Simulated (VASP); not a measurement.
# LaTe (Fm-3m) in VASP: single point with r2SCAN

Aim: the single point of LaTe with r2SCAN.

All numbers are computed with VASP 6.6.1; they aren't measurements. Logs are shortened: lines on timing, memory, paths and dates and some standing lists are left out, and cuts for length are marked.

## (1) The cell of the first run

The structure is cubic, space group Fm-3m (No. 225). Conventional cell: a = 6.521 Å, b = 6.521 Å, c = 6.521 Å, α = 90.00°, β = 90.00°, γ = 90.00°. Within 4.3 Å of La (site symmetry m-3m) lie 6 Te at 3.26 Å. Within 4.3 Å of Te (site symmetry m-3m) lie 6 La at 3.26 Å.

## (2) Single point, r2SCAN

File POSCAR:

```
LaTe
1.0
    0.0000000000      3.2607140000      3.2607140000
    3.2607140000      0.0000000000      3.2607140000
    3.2607140000      3.2607140000      0.0000000000
La Te
1 1
Direct
    0.5000000000      0.5000000000      0.5000000000
    0.0000000000      0.0000000000      0.0000000000
```

File INCAR.step1:

```
SYSTEM = LaTe
PREC     = Accurate       ! precision mode
ENCUT    = 550            ! plane-wave cutoff, eV
ISMEAR   = -5             ! smearing method
SIGMA    = 0.1            ! smearing width, eV
LREAL    = .False.        ! projectors in reciprocal space
LASPH    = .True.         ! aspherical terms in the spheres
NELM     = 200            ! most SCF steps
NBANDS   = 16             ! bands
GGA      = PE             ! functional
ALGO     = Normal         ! electronic algorithm
EDIFF    = 1E-5           ! SCF threshold, eV
LWAVE    = .True.         ! write WAVECAR
LCHARG   = .False.        ! write CHGCAR
GGA_COMPAT= .False.      
LMAXMIX  = 6              ! l up to which the mixer works
```

File INCAR.step2:

```
SYSTEM = LaTe
PREC     = Accurate       ! precision mode
ENCUT    = 550            ! plane-wave cutoff, eV
EDIFF    = 1E-6           ! SCF threshold, eV
ISMEAR   = -5             ! smearing method
SIGMA    = 0.1            ! smearing width, eV
LREAL    = .False.        ! projectors in reciprocal space
LASPH    = .True.         ! aspherical terms in the spheres
NELM     = 200            ! most SCF steps
ALGO     = Normal         ! electronic algorithm
ISIF     = 2              ! what is computed and relaxed
LWAVE    = .False.        ! write WAVECAR
LCHARG   = .True.         ! write CHGCAR
METAGGA  = R2SCAN         ! meta-GGA
LMIXTAU  = .True.       
LELF     = .True.         ! ELF
LVHAR    = .True.       
NBANDS   = 16             ! bands
ISTART   = 1            
GGA_COMPAT= .False.      
LMAXMIX  = 6              ! l up to which the mixer works
```

File KPOINTS:

```
Automatic mesh
0
Gamma
  7 7 7
  0 0 0
```

Potentials or basis: VASP PAW PBE potentials, release 64 (La, Te).

On the command line:

```sh
$ cat potpaw_PBE.64/La/POTCAR potpaw_PBE.64/Te/POTCAR > POTCAR
$ cp INCAR.step1 INCAR
$ mpirun -np 1 vasp_std > vasp.out
$ cp INCAR.step2 INCAR
$ mpirun -np 1 vasp_std > vasp.out
```

OUTCAR:

```text
SYSTEM = LaTe
   PREC = Accurate
   ENCUT = 550
   EDIFF = 1E-6
   ISMEAR = -5
   LREAL = .False.
   LASPH = .True.
   NELM = 200
   ISIF = 2
   METAGGA = R2SCAN
   ISTART = 1

 ion  position               nearest neighbor table
   1  0.500  0.500  0.500-   2 3.26   2 3.26   2 3.26   2 3.26   2 3.26   2 3.26
   2  0.000  0.000  0.000-   1 3.26   1 3.26   1 3.26   1 3.26   1 3.26   1 3.26

  LATTYP: Found a face centered cubic cell.
 ALAT       =     6.5214280000

  Lattice vectors:

 A1 = (   0.0000000000,   3.2607140000,   3.2607140000)
 A2 = (   3.2607140000,   0.0000000000,   3.2607140000)
 A3 = (   3.2607140000,   3.2607140000,   0.0000000000)

Analysis of symmetry for initial positions (statically):
=====================================================================
 Subroutine PRICEL returns:
 Original cell was already a primitive cell.

 Routine SETGRP: Setting up the symmetry group for a
 face centered cubic supercell.

 Subroutine GETGRP returns: Found 48 space group operations
 (whereof 48 operations were pure point group operations)
 out of a pool of 48 trial point group operations.

The static configuration has the point symmetry O_h .

Analysis of symmetry for dynamics (positions and initial velocities):
=====================================================================
 Subroutine PRICEL returns:
 Original cell was already a primitive cell.

 Routine SETGRP: Setting up the symmetry group for a
 face centered cubic supercell.

 Subroutine GETGRP returns: Found 48 space group operations
 (whereof 48 operations were pure point group operations)
 out of a pool of 48 trial point group operations.

The dynamic configuration has the point symmetry O_h .

 Subroutine INISYM returns: Found 48 space group operations
 (whereof 48 operations are pure point group operations),
 and found     1 'primitive' translations

----------------------------------------------------------------------------------------

                                     Primitive cell

  volume of cell :      69.3375

  direct lattice vectors                    reciprocal lattice vectors
     0.000000000  3.260714000  3.260714000    -0.153340649  0.153340649  0.153340649
     3.260714000  0.000000000  3.260714000     0.153340649 -0.153340649  0.153340649
     3.260714000  3.260714000  0.000000000     0.153340649  0.153340649 -0.153340649

  length of vectors
     4.611345962  4.611345962  4.611345962     0.265593794  0.265593794  0.265593794

  position of ions in fractional coordinates (direct lattice)
     0.500000000  0.500000000  0.500000000
     0.000000000  0.000000000  0.000000000

  ion indices of the primitive-cell ions
   primitive index   ion index
                 1           1
                 2           2

----------------------------------------------------------------------------------------

 KPOINTS: Automatic mesh

Automatic generation of k-mesh.
 Grid dimensions read from file:
 generate k-points for:    7    7    7

 Generating k-lattice:

  Cartesian coordinates                     Fractional coordinates (reciprocal lattice)
    -0.021905807  0.021905807  0.021905807     0.142857143  0.000000000  0.000000000
     0.021905807 -0.021905807  0.021905807     0.000000000  0.142857143  0.000000000
     0.021905807  0.021905807 -0.021905807     0.000000000  0.000000000  0.142857143

  Length of vectors
     0.037941971  0.037941971  0.037941971

  Shift w.r.t. Gamma in fractional coordinates (k-lattice)
     0.000000000  0.000000000  0.000000000

 TETIRR: Found     58 inequivalent tetrahedra from     2058

 Subroutine IBZKPT returns following result:
 ===========================================

 Found     20 irreducible k-points:

 Following reciprocal coordinates:
            Coordinates               Weight
  0.000000  0.000000  0.000000      1.000000
  0.142857  0.000000  0.000000      8.000000
  0.285714  0.000000  0.000000      8.000000
  0.428571  0.000000  0.000000      8.000000
  0.142857  0.142857  0.000000      6.000000
  0.285714  0.142857  0.000000     24.000000
[... 12 lines left out ...]
 -0.428571  0.428571  0.142857     24.000000
 -0.285714  0.428571  0.142857     24.000000
   k-points           NKPTS =     20   k-points in BZ     NKDIM =     20   number of bands    NBANDS=     16
   number of dos      NEDOS =    301   number of ions     NIONS =      2
   total plane-waves  NPLWV =  46656
   dimension x,y,z NGX =    36 NGY =   36 NGZ =   36
   dimension x,y,z NGXF=    72 NGYF=   72 NGZF=   72
   ions per type =               1   1
   NGX,Y,Z   is equivalent  to a cutoff of  12.98, 12.98, 12.98 a.u.
   NGXF,Y,Z  is equivalent  to a cutoff of  25.96, 25.96, 25.96 a.u.
 SYSTEM =  LaTe
   PREC   = accura    normal or accurate (medium, high low for compatibility)
   ISTART =      1    job   : 0-new  1-cont  2-samecut
   ICHARG =      0    charge: 1-file 2-atom 10-const
   ISPIN  =      1    spin polarized calculation?
   LNONCOLLINEAR =      F non collinear calculations
   LSORBIT =      F    spin-orbit coupling
   LASPH  =      T    aspherical Exc in radial PAW
   ENCUT  =  550.0 eV  40.42 Ry    6.36 a.u.   8.82  8.82  8.82*2*pi/ulx,y,z
   NELM   =    200;   NELMIN=  2; NELMDL=  0     # of ELM steps
   EDIFF  = 0.1E-05   stopping-criterion for ELM
   LREAL  =      F    real-space projection
   EDIFFG = 0.1E-04   stopping-criterion for IOM
   NSW    =      0    number of steps for IOM
   IBRION =     -1    ionic relax: 0-MD 1-quasi-New 2-CG
   NFREE  =      0    steps in history (QN), initial steepest desc. (CG)
   ISIF   =      2    stress and relaxation
   ISYM   =      2    0-nonsym 1-usesym 2-fastsym
   POTIM  = 0.5000    time-step for ionic-motion
   TEBEG  =    0.0;   TEEND  =   0.0 temperature during run
   PSTRESS=    0.0 pullay stress
   NELECT =      17.0000    total number of electrons
   NUPDOWN=      -1.0000    fix difference up-down
   EMIN   =  10.00;   EMAX   =-10.00  energy-range for DOS
   EFERMI =   0.00;   METHOD = LEGACY
   ISMEAR =    -5;   SIGMA  =   0.10  broadening in eV -4-tet -1-fermi 0-gaus
   EFERMI_NEDOS =   21; number of points for ismear=-14 and -15
   IALGO  =     38    algorithm
   IMIX   =      4    mixing-type and parameters
     AMIX     =   0.40;   BMIX     =  1.00
     AMIX_MAG =   1.60;   BMIX_MAG =  1.00
  volume/ion in A,a.u.               =      34.67       233.96
  Fermi-wavevector in a.u.,A,eV,Ry     =   1.024633  1.936276 14.284393  1.049873
  Thomas-Fermi vector in A             =   2.158431
   LORBIT       =      0    0 simple, 1 ext, 2 COOP (PROOUT), +10 PAW based schemes
   METAGGA = R2SCAN    functional components
   LHFCALC =     F    Hartree Fock is set to
   AEXX    =    0.0000 exact exchange contribution
   IVDW    =     0    specifies the selected vdW correction
   LEPSILON=     F    determine dielectric tensor
   LRPA    =     F    only Hartree local field effects (RPA)
 non-spin polarized calculation
 Fermi weights with tetrahedron method with Bloechl corrections
  energy-cutoff  :      550.00
  volume of cell :       69.34
 maximum number of plane-waves:      2085
   NGX = 17   NGY = 17   NGZ = 17

 number of electron      17.0000000 magnetization

 Free energy of the ion-electron system (eV)
  ---------------------------------------------------
  ext. energy  EPLUGINS =         0.00000000
  ---------------------------------------------------
  free energy    TOTEN  =       -58.83690550 eV

  energy without entropy =      -58.83690550  energy(sigma->0) =      -58.83690550

 E-fermi :   8.2214     XC(G=0):  -9.8229

 val. band max:        8.2357775701   @ k =   0.1429   0.0000   0.0000
 cond. band min:       8.1714382040   @ k =   0.0000   0.0000   0.0000
 fundamental gap:     -0.0643393660
 Fermi energy:         8.2213612127

 k-point     1 :       0.0000    0.0000    0.0000
  band No.  band energies     occupation
      1     -26.7776      2.00000
      2     -10.0043      2.00000
      3     -10.0043      2.00000
      4     -10.0043      2.00000
      5      -4.7198      2.00000
      6       5.4851      2.00000
[... 8 lines left out ...]
     15       9.7587      0.00000
     16       9.7587      0.00000

 k-point     2 :       0.1429    0.0000    0.0000
  band No.  band energies     occupation
      1     -26.7740      2.00000
      2     -10.0882      2.00000
      3     -10.0064      2.00000
      4     -10.0064      2.00000
      5      -4.5367      2.00000
      6       4.7359      2.00000
[... 8 lines left out ...]
     15       9.7612      0.00000
     16       9.7838      0.00000

 k-point     3 :       0.2857    0.0000    0.0000
  band No.  band energies     occupation
      1     -26.7659      2.00000
      2     -10.2636      2.00000
      3     -10.0112      2.00000
      4     -10.0112      2.00000
      5      -4.1162      2.00000
      6       3.5411      2.00000
[... 8 lines left out ...]
     15       9.7668      0.00000
     16       9.8955      0.00000

 k-point     4 :       0.4286    0.0000    0.0000
  band No.  band energies     occupation
      1     -26.7594      2.00000
      2     -10.3933      2.00000
      3     -10.0149      2.00000
      4     -10.0149      2.00000
      5      -3.7608      2.00000
      6       2.7698      2.00000
[... 8 lines left out ...]
     15       9.7712      0.00000
     16      10.2270      0.00000
[... 248 lines left out ...]
 k-point    18 :      -0.4286    0.2857    0.1429
  band No.  band energies     occupation
      1     -26.7551      2.00000
      2     -10.2988      2.00000
      3     -10.1140      2.00000
      4     -10.0528      2.00000
      5      -3.9793      2.00000
      6       3.3111      2.00000
[... 8 lines left out ...]
     15       9.7205      0.00000
     16      10.0636      0.00000

 k-point    19 :      -0.4286    0.4286    0.1429
  band No.  band energies     occupation
      1     -26.7529      2.00000
      2     -10.2389      2.00000
      3     -10.1258      2.00000
      4     -10.1066      2.00000
      5      -4.1885      2.00000
      6       3.8806      2.00000
[... 8 lines left out ...]
     15       9.7074      0.00000
     16      10.0091      0.00000

 k-point    20 :      -0.2857    0.4286    0.1429
  band No.  band energies     occupation
      1     -26.7523      2.00000
      2     -10.2117      2.00000
      3     -10.1870      2.00000
      4     -10.0949      2.00000
      5      -4.0936      2.00000
      6       3.7330      2.00000
[... 8 lines left out ...]
     15       9.7087      0.00000
     16      10.0596      0.00000

------------------------ aborting loop because EDIFF is reached ----------------------------------------

  FORCE on cell =-STRESS in cart. coord.  units (eV):
  Direction    XX          YY          ZZ          XY          YZ          ZX
  --------------------------------------------------------------------------------------
  -------------------------------------------------------------------------------------
  Total       -0.3433182     -0.3433182     -0.3433182      0.0000000      0.0000000      0.0000000
  in kB       -7.9330336     -7.9330336     -7.9330336      0.0000000      0.0000000      0.0000000
  external PRESSURE =      -7.9330336 kB  Pullay stress =       0.0000000 kB

 VOLUME and BASIS-vectors are now :
 -----------------------------------------------------------------------------
  energy-cutoff  :      550.00
  volume of cell :       69.34
      direct lattice vectors                 reciprocal lattice vectors
     0.000000000  3.260714000  3.260714000    -0.153340649  0.153340649  0.153340649
     3.260714000  0.000000000  3.260714000     0.153340649 -0.153340649  0.153340649
     3.260714000  3.260714000  0.000000000     0.153340649  0.153340649 -0.153340649

 POSITION                                       TOTAL-FORCE (eV/Angst)
 -----------------------------------------------------------------------------------
      3.26071      3.26071      3.26071        -0.000000      0.000000      0.000000
      0.00000      0.00000      0.00000         0.000000     -0.000000     -0.000000
 -----------------------------------------------------------------------------------
    total drift:                                0.000000     -0.000000      0.000000

  FREE ENERGIE OF THE ION-ELECTRON SYSTEM (eV)
  ---------------------------------------------------
  free  energy   TOTEN  =       -58.8369055003 eV

  energy  without entropy=      -58.8369055003  energy(sigma->0) =      -58.83690550
```

Run time: 3.5 min. Hardware: 1 thread of Intel Xeon 8481C, shared host; peak memory 0.23 GiB.

What came out:

* Free energy: -58.8369 eV
* Pressure: -0.8 GPa
* Band gap on the k mesh: zero (an odd number of electrons rules out a gap without spin polarisation)

Levels at points of the mesh, in eV from the Fermi level:
```
           k point  band 6  band 7  band 8  band 9  band 10  band 11
(0.00, 0.00, 0.00)   -2.74   -2.74   -2.74   -0.05    -0.05    -0.05
```

Caveat: the PAW data sets were made with another functional, which shifts forces and pressure a little; spin-orbit coupling is left out, which moves the levels of the heavy elements; an odd number of electrons without spin polarisation forces a metal; a magnetic or distorted state may lie lower; tetrahedron occupations give inexact forces and stress in metals.
